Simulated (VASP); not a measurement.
All values below come from LDA (Ceperley-Alder, Perdew-Zunger), VASP's LDA PAW potentials (set 64) (plane waves; VASP 6.6.1).

The input files of a VASP run:

### INCAR
```
! general
SYSTEM             =InP
PREC               =Accurate
ENCUT              =500
LREAL              =.FALSE.
LASPH              =.TRUE.

! electronic loop
EDIFF              =1E-6
NELM               =100
ALGO               =Normal
LMAXMIX            =4

! smearing
ISMEAR             =0
SIGMA              =0.05

! ions
IBRION             =2
NSW                =30
ISIF               =3
EDIFFG             =-0.01

! output
LWAVE              =.FALSE.
LCHARG             =.FALSE.

! other
LATTICE_CONSTRAINTS=.FALSE. .FALSE. .TRUE.
```

KPOINTS:
```
K-points
0
Gamma
 6 6 4
0 0 0
```

POSCAR:
```
InP
1.0
  4.1670884972   0.0000000000   0.0000000000
  0.0000000000   4.1670884972   0.0000000000
  0.0000000000   0.0000000000   5.7526251204
In P
2 2
Direct
  1.0000000000   0.0000000000   0.0000000000
  0.5000000000   0.5000000000   0.5000000000
  0.5000000000   1.0000000000   0.2500000000
  1.0000000000   0.5000000000   0.7500000000
```

POTCAR, in this order: In_d P (LDA.64 set). Program: vasp_std.

Output of the run:

OSZICAR:
```
       N       E                     dE             d eps       ncg     rms          rms(c)
DAV:   1     0.295098651641E+03    0.29510E+03   -0.16553E+04  1320   0.182E+03
DAV:   2     0.106875227210E+02   -0.28441E+03   -0.28003E+03  1338   0.424E+02
DAV:   3    -0.189488591087E+02   -0.29636E+02   -0.29317E+02  1648   0.152E+02
DAV:   4    -0.201491170356E+02   -0.12003E+01   -0.11983E+01  1620   0.320E+01
DAV:   5    -0.202119740509E+02   -0.62857E-01   -0.62851E-01  2008   0.658E+00    0.841E+00
DAV:   6    -0.194202956742E+02    0.79168E+00   -0.17596E+00  1818   0.185E+01    0.482E+00
DAV:   7    -0.193454874201E+02    0.74808E-01   -0.60430E-01  2070   0.494E+00    0.160E+00
DAV:   8    -0.193336151280E+02    0.11872E-01   -0.77028E-02  2022   0.330E+00    0.663E-01
DAV:   9    -0.193327393185E+02    0.87581E-03   -0.14431E-02  1830   0.188E+00    0.225E-01
DAV:  10    -0.193323215829E+02    0.41774E-03   -0.16887E-03  2046   0.600E-01    0.111E-01
DAV:  11    -0.193323321876E+02   -0.10605E-04   -0.37984E-04  2058   0.169E-01    0.113E-01
DAV:  12    -0.193323290845E+02    0.31031E-05   -0.51148E-05  1618   0.457E-02    0.262E-02
DAV:  13    -0.193323283697E+02    0.71483E-06   -0.41201E-06  1352   0.228E-02
   1 F= -.19332328E+02 E0= -.19332328E+02  d E =-.193323E+02
```

### OUTCAR
```
------------------------ aborting loop because EDIFF is reached ----------------------------------------
  FORCE on cell =-STRESS in cart. coord.  units (eV):
  Direction    XX          YY          ZZ          XY          YZ          ZX
  --------------------------------------------------------------------------------------
  Total       -0.6148196     -0.6148196     -0.0395120      0.0000000      0.0000000      0.0000000
  in kB       -9.8611326     -9.8611326     -0.6337352      0.0000000      0.0000000      0.0000000
  external PRESSURE =      -6.7853335 kB  Pullay stress =       0.0000000 kB
  volume of cell :       99.89
      direct lattice vectors                 reciprocal lattice vectors
     4.167088497  0.000000000  0.000000000     0.239975705  0.000000000  0.000000000
     0.000000000  4.167088497  0.000000000     0.000000000  0.239975705  0.000000000
     0.000000000  0.000000000  5.752625120     0.000000000  0.000000000  0.173833681
  FREE ENERGIE OF THE ION-ELECTRON SYSTEM (eV)
  ---------------------------------------------------
  free  energy   TOTEN  =       -19.3323283697 eV

  energy  without entropy=      -19.3323283697  energy(sigma->0) =      -19.33232837

 reached required accuracy - stopping structural energy minimisation
```
(Selected blocks of OUTCAR.)

The compound is InP in the zinc blende structure. This cell is a film held at an in-plane strain of +1 % and +1 %.
